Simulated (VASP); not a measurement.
# Ca2CuO3: convergence with the speed settings and smearing, part 2 of 5

A convergence test on Ca2CuO3: the speed settings and smearing. The series runs use LDA. The start is a cell from a database of measured crystal structures.

VASP 6.6.1; LDA, no spin polarisation; plane waves and PAW (Ca_sv, Cu, O).

Still holding for the runs below: This run has no spin polarisation, although Cu can carry a moment. Its electron count is odd, so without a moment it is a metal by construction. Oxides and halides of Cu are often magnetic insulators, and a metal at this level, without U or exact exchange, may be an artefact.

So far. Step 4 (Speed settings: KPAR = 1, NCORE = 8): Against the first of the series the energy stays within 0.01 meV an atom and the pressure within 0.01 GPa, after 17 cycles in 37 s.

## Step 5: Speed settings: KPAR = 2, NCORE = 1

The input, INCAR:

```
SYSTEM = Ca2CuO3
PREC = Accurate
ENCUT = 520
EDIFF = 1E-06
NELM = 100
ISMEAR = -1
SIGMA = 0.05
LREAL = .FALSE.
ALGO = Normal
GGA = CA
NBANDS = 30
LASPH = .TRUE.
LORBIT = 11
LWAVE = .FALSE.
LCHARG = .FALSE.
KPAR = 2
NCORE = 1
ISIF = 2
```

The input, POSCAR:

```
Ca2CuO3
1.0
   -3.2590000000      0.0000000000      0.0000000000
    0.0000000000      3.7790000000      0.0000000000
    1.6295000000     -1.8895000000     -6.1195000000
Ca Cu O
2 1 3
Direct
    0.6500000000      0.1500000000      0.3000000000
    0.3500000000      0.8500000000      0.7000000000
    0.0000000000      0.5000000000      0.0000000000
    0.8400000000      0.3400000000      0.6800000000
    0.1600000000      0.6600000000      0.3200000000
    0.0000000000      0.0000000000      0.0000000000
```

The input, KPOINTS:

```
Automatic mesh
0
Gamma
7 7 7
0 0 0
```

Potentials, in the order of the species: Ca_sv, Cu and O (PBE family, release 64).

Run with:

```console
$ mpirun -np 8 vasp_std
```

Log:

```text
[banner, memory and clock lines left out]
running    8 mpi-ranks, on    1 nodes
[...]
[... a notice as in an earlier step ...]

 [... a notice as in an earlier step ...]

 LDA part: xc-table for (Slater(with rela. corr.)+CA(PZ))
 , standard interpolation
 [... a notice as in an earlier step ...]

 POSCAR, INCAR and KPOINTS ok, starting setup
[...]
entering main loop
       N       E                     dE             d eps       ncg     rms          rms(c)
DAV:   1     0.516648794115E+03    0.51665E+03   -0.23522E+04  4120   0.178E+03
[... 1 cycle as in an earlier step ...]
DAV:   3    -0.462124892447E+02   -0.62345E+02   -0.60760E+02  6336   0.151E+02
DAV:   4    -0.490011113684E+02   -0.27886E+01   -0.27581E+01  6024   0.317E+01
DAV:   5    -0.491807708600E+02   -0.17966E+00   -0.17946E+00  6496   0.659E+00    0.240E+01
[... 1 cycle as in an earlier step ...]
DAV:   7    -0.408342156576E+02    0.10282E+02   -0.31767E+01  5904   0.937E+01    0.645E+00
DAV:   8    -0.403815836711E+02    0.45263E+00   -0.48045E+00  6424   0.482E+01    0.243E+00
DAV:   9    -0.403854265653E+02   -0.38429E-02   -0.94042E-01  5992   0.864E+00    0.781E-01
DAV:  10    -0.403825846251E+02    0.28419E-02   -0.96934E-02  7272   0.184E+00    0.481E-01
DAV:  11    -0.403815470077E+02    0.10376E-02   -0.37789E-02  5264   0.583E+00    0.388E-01
DAV:  12    -0.403792523008E+02    0.22947E-02   -0.10887E-02  6968   0.318E+00    0.597E-02
[... 1 cycle as in an earlier step ...]
DAV:  14    -0.403792436172E+02    0.13036E-04   -0.48295E-04  5632   0.170E-01    0.246E-02
DAV:  15    -0.403792371760E+02    0.64411E-05   -0.54967E-05  5664   0.556E-02    0.104E-02
DAV:  16    -0.403792362018E+02    0.97424E-06   -0.66998E-06  5416   0.194E-02
   1 F= -.40379236E+02 E0= -.40374055E+02  d E =-.103620E-01
```

It took 38 s on 8 MPI ranks of AMD EPYC 7R43, shared host; peak memory 1.2 GiB; 4.9 min of CPU time.

Parts of OUTCAR (step 5):

```text
  Total       -2.7432689     -3.6058467     -4.6725943      0.0000000      0.0000000      0.0000000
  in kB      -58.3178863    -76.6550281    -99.3325238      0.0000000      0.0000000      0.0000000
  external PRESSURE =     -78.1018127 kB  Pullay stress =       0.0000000 kB

 POSITION                                       TOTAL-FORCE (eV/Angst)
 -----------------------------------------------------------------------------------
     -1.62950      0.00000     -1.83585         0.000000     -0.000000      0.142110
      0.00000      1.88950     -4.28365         0.000000      0.000000     -0.142110
      0.00000      1.88950      0.00000         0.000000      0.000000     -0.000000
     -1.62950      0.00000     -4.16126        -0.000000     -0.000000     -0.124898
      0.00000      1.88950     -1.95824         0.000000     -0.000000      0.124898
      0.00000      0.00000      0.00000         0.000000     -0.000000     -0.000000
 -----------------------------------------------------------------------------------
    total drift:                               -0.000000      0.000000      0.000000

  FREE ENERGIE OF THE ION-ELECTRON SYSTEM (eV)
  ---------------------------------------------------
  free  energy   TOTEN  =       -40.3792362018 eV

  energy  without entropy=      -40.3688742113  energy(sigma->0) =      -40.37405521

[... 2 parts as in an earlier step ...]

[... 1 further part left out ...]
[key lines of the parts left out:]
E-fermi :   4.3273
```

Against the first of the series the energy stays within 0.01 meV an atom and the pressure within 0.01 GPa, after 16 cycles in 38 s.

## Step 6: Speed settings: KPAR = 2, NCORE = 4

INCAR, as its differences from that of step 5:

```diff
@@ -16,3 +16,3 @@
 KPAR = 2
-NCORE = 1
+NCORE = 4
 ISIF = 2
```

POSCAR is that of step 5.

KPOINTS is that of step 5.

Run with:

```console
$ mpirun -np 8 vasp_std
```

Log:

```text
[banner, memory and clock lines left out]
running    8 mpi-ranks, on    1 nodes
[...]
[... a notice as in an earlier step ...]

 LDA part: xc-table for (Slater(with rela. corr.)+CA(PZ))
 , standard interpolation
 POSCAR, INCAR and KPOINTS ok, starting setup
[...]
entering main loop
       N       E                     dE             d eps       ncg     rms          rms(c)
DAV:   1     0.528401162217E+03    0.52840E+03   -0.23775E+04  3880   0.190E+03
DAV:   2     0.272150982548E+02   -0.50119E+03   -0.48128E+03  3974   0.492E+02
DAV:   3    -0.453573864009E+02   -0.72572E+02   -0.70303E+02  6248   0.165E+02
DAV:   4    -0.489462667902E+02   -0.35889E+01   -0.35450E+01  5434   0.368E+01
DAV:   5    -0.491790635562E+02   -0.23280E+00   -0.23207E+00  6510   0.794E+00    0.240E+01
[... 1 cycle as in an earlier step ...]
DAV:   7    -0.408189833657E+02    0.10118E+02   -0.33048E+01  5566   0.998E+01    0.651E+00
DAV:   8    -0.403752346908E+02    0.44375E+00   -0.50696E+00  5948   0.516E+01    0.241E+00
DAV:   9    -0.403848764206E+02   -0.96417E-02   -0.10020E+00  5514   0.874E+00    0.781E-01
[... 1 cycle as in an earlier step ...]
DAV:  11    -0.403816997106E+02    0.11077E-02   -0.43304E-02  4918   0.653E+00    0.402E-01
DAV:  12    -0.403792289186E+02    0.24708E-02   -0.12124E-02  6694   0.347E+00    0.568E-02
DAV:  13    -0.403792635492E+02   -0.34631E-04   -0.14639E-03  5450   0.287E-01    0.464E-02
DAV:  14    -0.403792385385E+02    0.25011E-04   -0.48190E-04  5612   0.209E-01    0.201E-02
DAV:  15    -0.403792374234E+02    0.11150E-05   -0.50073E-05  5644   0.512E-02    0.106E-02
DAV:  16    -0.403792361545E+02    0.12689E-05   -0.57349E-06  4926   0.264E-02    0.463E-03
DAV:  17    -0.403792357901E+02    0.36438E-06   -0.14585E-06  3264   0.155E-02
   1 F= -.40379236E+02 E0= -.40374054E+02  d E =-.103635E-01
```

Elapsed: 30 s, on 8 MPI ranks; peak memory 0.91 GiB; 3.8 min of CPU time.

Parts of OUTCAR (step 6):

```text
  Total       -2.7395274     -3.6043579     -4.6713001     -0.0000000      0.0000000      0.0000000
  in kB      -58.2383471    -76.6233779    -99.3050105     -0.0000000      0.0000000      0.0000000
  external PRESSURE =     -78.0555785 kB  Pullay stress =       0.0000000 kB

 POSITION                                       TOTAL-FORCE (eV/Angst)
 -----------------------------------------------------------------------------------
     -1.62950      0.00000     -1.83585         0.000000      0.000000      0.142406
      0.00000      1.88950     -4.28365         0.000000     -0.000000     -0.142406
      0.00000      1.88950      0.00000         0.000000      0.000000      0.000000
     -1.62950      0.00000     -4.16126        -0.000000      0.000000     -0.125282
      0.00000      1.88950     -1.95824         0.000000      0.000000      0.125282
      0.00000      0.00000      0.00000         0.000000      0.000000      0.000000
 -----------------------------------------------------------------------------------
    total drift:                               -0.000000      0.000000      0.000000

  FREE ENERGIE OF THE ION-ELECTRON SYSTEM (eV)
  ---------------------------------------------------
  free  energy   TOTEN  =       -40.3792357901 eV

  energy  without entropy=      -40.3688722729  energy(sigma->0) =      -40.37405403

[... 2 parts as in an earlier step ...]

[... 1 further part left out ...]
[key lines of the parts left out:]
E-fermi :   4.3269
```

Against the first of the series the energy stays within 0.01 meV an atom and the pressure within 0.01 GPa, after 17 cycles in 30 s.

## Step 7: Speed settings: KPAR = 8, NCORE = 1

INCAR, as its differences from that of step 6:

```diff
@@ -15,4 +15,4 @@
 LCHARG = .FALSE.
-KPAR = 2
-NCORE = 4
+KPAR = 8
+NCORE = 1
 ISIF = 2
```

POSCAR is that of step 6.

KPOINTS is that of step 6.

Run with:

```console
$ mpirun -np 8 vasp_std
```

Log:

```text
[banner, memory and clock lines left out]
running    8 mpi-ranks, on    1 nodes
[...]
[... a notice as in an earlier step ...]

 [... a notice as in an earlier step ...]

 LDA part: xc-table for (Slater(with rela. corr.)+CA(PZ))
 , standard interpolation
 POSCAR, INCAR and KPOINTS ok, starting setup
[...]
entering main loop
       N       E                     dE             d eps       ncg     rms          rms(c)
[... 1 cycle as in an earlier step ...]
DAV:   2     0.272150982547E+02   -0.50119E+03   -0.48128E+03  3974   0.492E+02
DAV:   3    -0.453573864010E+02   -0.72572E+02   -0.70303E+02  6248   0.165E+02
DAV:   4    -0.489462667900E+02   -0.35889E+01   -0.35450E+01  5434   0.368E+01
DAV:   5    -0.491790635565E+02   -0.23280E+00   -0.23207E+00  6510   0.794E+00    0.240E+01
DAV:   6    -0.509367015536E+02   -0.17576E+01   -0.14898E+02  5134   0.188E+02    0.193E+01
DAV:   7    -0.408189833654E+02    0.10118E+02   -0.33048E+01  5566   0.998E+01    0.651E+00
DAV:   8    -0.403752346911E+02    0.44375E+00   -0.50696E+00  5948   0.516E+01    0.241E+00
DAV:   9    -0.403848764202E+02   -0.96417E-02   -0.10020E+00  5514   0.874E+00    0.781E-01
[... 1 cycle as in an earlier step ...]
DAV:  11    -0.403816997103E+02    0.11077E-02   -0.43304E-02  4918   0.653E+00    0.402E-01
DAV:  12    -0.403792289187E+02    0.24708E-02   -0.12124E-02  6694   0.347E+00    0.568E-02
DAV:  13    -0.403792635487E+02   -0.34630E-04   -0.14639E-03  5450   0.287E-01    0.464E-02
DAV:  14    -0.403792385379E+02    0.25011E-04   -0.48190E-04  5612   0.209E-01    0.201E-02
DAV:  15    -0.403792374233E+02    0.11147E-05   -0.50073E-05  5644   0.512E-02    0.106E-02
DAV:  16    -0.403792361545E+02    0.12687E-05   -0.57349E-06  4926   0.264E-02    0.463E-03
DAV:  17    -0.403792357902E+02    0.36431E-06   -0.14585E-06  3264   0.155E-02
   1 F= -.40379236E+02 E0= -.40374054E+02  d E =-.103635E-01
```

It took 32 s on 8 MPI ranks; peak memory 1.9 GiB; 4.1 min of CPU time.

From OUTCAR (step 7):

```text
  Total       -2.7395274     -3.6043579     -4.6713001      0.0000000      0.0000000      0.0000000
  in kB      -58.2383473    -76.6233786    -99.3050102      0.0000000      0.0000000      0.0000000
  external PRESSURE =     -78.0555787 kB  Pullay stress =       0.0000000 kB

 POSITION                                       TOTAL-FORCE (eV/Angst)
 -----------------------------------------------------------------------------------
     -1.62950      0.00000     -1.83585        -0.000000     -0.000000      0.142406
      0.00000      1.88950     -4.28365         0.000000      0.000000     -0.142406
      0.00000      1.88950      0.00000         0.000000     -0.000000      0.000000
     -1.62950      0.00000     -4.16126        -0.000000      0.000000     -0.125282
      0.00000      1.88950     -1.95824         0.000000      0.000000      0.125282
      0.00000      0.00000      0.00000         0.000000      0.000000      0.000000
 -----------------------------------------------------------------------------------
    total drift:                               -0.000000      0.000000      0.000000

  FREE ENERGIE OF THE ION-ELECTRON SYSTEM (eV)
  ---------------------------------------------------
  free  energy   TOTEN  =       -40.3792357902 eV

  energy  without entropy=      -40.3688722730  energy(sigma->0) =      -40.37405403

[... 2 parts as in an earlier step ...]

[... 1 further part left out ...]
[key lines of the parts left out:]
E-fermi :   4.3269
```

Against the first of the series the energy stays within 0.01 meV an atom and the pressure within 0.01 GPa, after 17 cycles in 32 s.

## Step 8: Speed settings: LREAL = Auto

INCAR, as its differences from that of step 7:

```diff
@@ -7,3 +7,3 @@
 SIGMA = 0.05
-LREAL = .FALSE.
+LREAL = Auto
 ALGO = Normal
@@ -16,3 +16,2 @@
 KPAR = 8
-NCORE = 1
 ISIF = 2
```

POSCAR is that of step 7.

KPOINTS is that of step 7.

Run with:

```console
$ mpirun -np 8 vasp_std
```

Log:

```text
[banner, memory and clock lines left out]
running    8 mpi-ranks, on    1 nodes
[...]
[... a notice as in an earlier step ...]

|                                                                             |
|               ----> ADVICE to this user running VASP <----                  |
|                                                                             |
|     You have a (more or less) 'small supercell' and for smaller cells       |
|     it is recommended to use the reciprocal-space projection scheme!        |
|     The real-space optimization is not efficient for small cells and it     |
|     is also less accurate ...                                               |
|     Therefore, set LREAL=.FALSE. in the INCAR file.                         |
|                                                                             |

 [... a notice as in an earlier step ...]

 LDA part: xc-table for (Slater(with rela. corr.)+CA(PZ))
 , standard interpolation
 POSCAR, INCAR and KPOINTS ok, starting setup
[...]
entering main loop
       N       E                     dE             d eps       ncg     rms          rms(c)
DAV:   1     0.528399581150E+03    0.52840E+03   -0.23775E+04  3880   0.190E+03
DAV:   2     0.272129824307E+02   -0.50119E+03   -0.48128E+03  3974   0.492E+02
DAV:   3    -0.453590899335E+02   -0.72572E+02   -0.70303E+02  6248   0.165E+02
DAV:   4    -0.489480536393E+02   -0.35890E+01   -0.35451E+01  5434   0.368E+01
[...]
DAV:  15    -0.403809676922E+02    0.11127E-05   -0.50051E-05  5636   0.512E-02    0.106E-02
DAV:  16    -0.403809664233E+02    0.12688E-05   -0.57503E-06  4918   0.264E-02    0.462E-03
DAV:  17    -0.403809660596E+02    0.36377E-06   -0.14498E-06  3262   0.155E-02
   1 F= -.40380966E+02 E0= -.40375784E+02  d E =-.103635E-01
```

Elapsed: 55 s, on 8 MPI ranks; peak memory 1.6 GiB; 7.2 min of CPU time.

From OUTCAR (step 8):

```text
  Total       -2.7447246     -3.6054164     -4.6652246      0.0000000      0.0000000      0.0000000
  in kB      -58.3488315    -76.6458819    -99.1758529      0.0000000      0.0000000      0.0000000
  external PRESSURE =     -78.0568554 kB  Pullay stress =       0.0000000 kB

 POSITION                                       TOTAL-FORCE (eV/Angst)
 -----------------------------------------------------------------------------------
     -1.62950      0.00000     -1.83585         0.000000     -0.000000      0.142299
      0.00000      1.88950     -4.28365        -0.000000      0.000000     -0.142299
      0.00000      1.88950      0.00000         0.000000     -0.000000      0.000000
     -1.62950      0.00000     -4.16126         0.000000      0.000000     -0.128572
      0.00000      1.88950     -1.95824         0.000000      0.000000      0.128572
      0.00000      0.00000      0.00000         0.000000      0.000000      0.000000
 -----------------------------------------------------------------------------------
    total drift:                               -0.000000      0.000000      0.000000

  FREE ENERGIE OF THE ION-ELECTRON SYSTEM (eV)
  ---------------------------------------------------
  free  energy   TOTEN  =       -40.3809660596 eV

  energy  without entropy=      -40.3706025613  energy(sigma->0) =      -40.37578431

[... 2 parts as in an earlier step ...]

[... 1 further part left out ...]
[key lines of the parts left out:]
E-fermi :   4.3269
```

Against the first of the series the energy moves by -0.29 meV an atom while the pressure stays within 0.01 GPa, after 17 cycles in 55 s.

## Step 9: Speed settings: NSIM = 1

INCAR, as its differences from that of step 8:

```diff
@@ -7,3 +7,3 @@
 SIGMA = 0.05
-LREAL = Auto
+LREAL = .FALSE.
 ALGO = Normal
@@ -17 +17,2 @@
 ISIF = 2
+NSIM = 1
```

POSCAR is that of step 8.

KPOINTS is that of step 8.

Run with:

```console
$ mpirun -np 8 vasp_std
```

Log:

```text
[... set-up lines as in an earlier step ...]
 entering main loop
       N       E                     dE             d eps       ncg     rms          rms(c)
DAV:   1     0.677772611049E+03    0.67777E+03   -0.21691E+04  3872   0.190E+03
DAV:   2     0.887006971412E+02   -0.58907E+03   -0.55714E+03  3990   0.566E+02
DAV:   3    -0.321303798565E+02   -0.12083E+03   -0.11292E+03  4952   0.230E+02
DAV:   4    -0.480078848242E+02   -0.15878E+02   -0.15476E+02  6298   0.898E+01
[...]
DAV:  15    -0.403792361936E+02   -0.41606E-05   -0.17568E-04  5526   0.125E-01    0.111E-02
DAV:  16    -0.403792354698E+02    0.72379E-06   -0.23512E-05  5128   0.982E-02    0.314E-03
DAV:  17    -0.403792359266E+02   -0.45688E-06   -0.79173E-06  4222   0.211E-02
   1 F= -.40379236E+02 E0= -.40374055E+02  d E =-.103626E-01
```

The job ended after 42 s (8 MPI ranks; peak memory 1.8 GiB; 5.4 min of CPU time).

OUTCAR, selected parts (step 9):

```text
  Total       -2.7489314     -3.6099336     -4.6767255      0.0000000      0.0000000      0.0000000
  in kB      -58.4382615    -76.7419102    -99.4203455      0.0000000      0.0000000      0.0000000
  external PRESSURE =     -78.2001724 kB  Pullay stress =       0.0000000 kB

 POSITION                                       TOTAL-FORCE (eV/Angst)
 -----------------------------------------------------------------------------------
     -1.62950      0.00000     -1.83585         0.000000     -0.000000      0.142239
      0.00000      1.88950     -4.28365         0.000000      0.000000     -0.142239
      0.00000      1.88950      0.00000         0.000000      0.000000      0.000000
     -1.62950      0.00000     -4.16126        -0.000000     -0.000000     -0.125238
      0.00000      1.88950     -1.95824         0.000000      0.000000      0.125238
      0.00000      0.00000      0.00000         0.000000      0.000000      0.000000
 -----------------------------------------------------------------------------------
    total drift:                               -0.000000      0.000000      0.000000

  FREE ENERGIE OF THE ION-ELECTRON SYSTEM (eV)
  ---------------------------------------------------
  free  energy   TOTEN  =       -40.3792359266 eV

  energy  without entropy=      -40.3688733147  energy(sigma->0) =      -40.37405462

[... 2 parts as in an earlier step ...]

[... 1 further part left out ...]
[key lines of the parts left out:]
E-fermi :   4.3274
```

Against the first of the series the energy stays within 0.01 meV an atom; the pressure moves by -0.01 GPa, after 17 cycles in 42 s.

## Step 10: Speed settings: NSIM = 8

INCAR, as its differences from that of step 9:

```diff
@@ -17,2 +17,2 @@
 ISIF = 2
-NSIM = 1
+NSIM = 8
```

POSCAR is that of step 9.

KPOINTS is that of step 9.

Run with:

```console
$ mpirun -np 8 vasp_std
```

Log:

```text
[... set-up lines as in an earlier step ...]
 entering main loop
       N       E                     dE             d eps       ncg     rms          rms(c)
DAV:   1     0.403264325727E+03    0.40326E+03   -0.25733E+04  3840   0.190E+03
DAV:   2    -0.145286996665E+02   -0.41779E+03   -0.41384E+03  4498   0.424E+02
DAV:   3    -0.478970261596E+02   -0.33368E+02   -0.33260E+02  5826   0.116E+02
DAV:   4    -0.491434290571E+02   -0.12464E+01   -0.12430E+01  5844   0.192E+01
[...]
DAV:  15    -0.403792370448E+02    0.40224E-05   -0.30228E-05  5906   0.448E-02    0.922E-03
DAV:  16    -0.403792359043E+02    0.11405E-05   -0.78121E-06  6000   0.268E-02    0.214E-03
DAV:  17    -0.403792358452E+02    0.59099E-07   -0.59563E-07  3488   0.114E-02
   1 F= -.40379236E+02 E0= -.40374054E+02  d E =-.103635E-01
```

It took 53 s on 8 MPI ranks; peak memory 2 GiB.

From OUTCAR (step 10):

```text
  Total       -2.7439496     -3.6088030     -4.6740672      0.0000000      0.0000000      0.0000000
  in kB      -58.3323557    -76.7178755    -99.3638356      0.0000000      0.0000000      0.0000000
  external PRESSURE =     -78.1380223 kB  Pullay stress =       0.0000000 kB

 POSITION                                       TOTAL-FORCE (eV/Angst)
 -----------------------------------------------------------------------------------
     -1.62950      0.00000     -1.83585         0.000000     -0.000000      0.142370
      0.00000      1.88950     -4.28365         0.000000      0.000000     -0.142370
      0.00000      1.88950      0.00000         0.000000     -0.000000      0.000000
     -1.62950      0.00000     -4.16126         0.000000     -0.000000     -0.125171
      0.00000      1.88950     -1.95824        -0.000000      0.000000      0.125171
      0.00000      0.00000      0.00000         0.000000      0.000000      0.000000
 -----------------------------------------------------------------------------------
    total drift:                               -0.000000      0.000000      0.000000

  FREE ENERGIE OF THE ION-ELECTRON SYSTEM (eV)
  ---------------------------------------------------
  free  energy   TOTEN  =       -40.3792358452 eV

  energy  without entropy=      -40.3688723202  energy(sigma->0) =      -40.37405408

[... 2 parts as in an earlier step ...]

[... 1 further part left out ...]
[key lines of the parts left out:]
E-fermi :   4.3271
```

Against the first of the series the energy stays within 0.01 meV an atom and the pressure within 0.01 GPa, after 17 cycles in 53 s.

[end of part 2 of 5]

[Lines on the potential files, build, host, timing and source positions are cut from VASP's logs without a mark.]

[Logs are printed without paths, hosts, clocks, repeated set-up lines and the standing remarks that a program may print on its own settings, such as how far it seeks lower states.]

[Hosts, paths, dates, database ids (printed as entryN), source tags and the programs' standing remarks are cut or masked in the printed files.]

[A measured line is paired with the nearest computed mode of its activity, which favours agreement.]

[In band tables of VASP the shares of atoms and orbitals are scaled to a sum of 1 inside the atoms' spheres.]
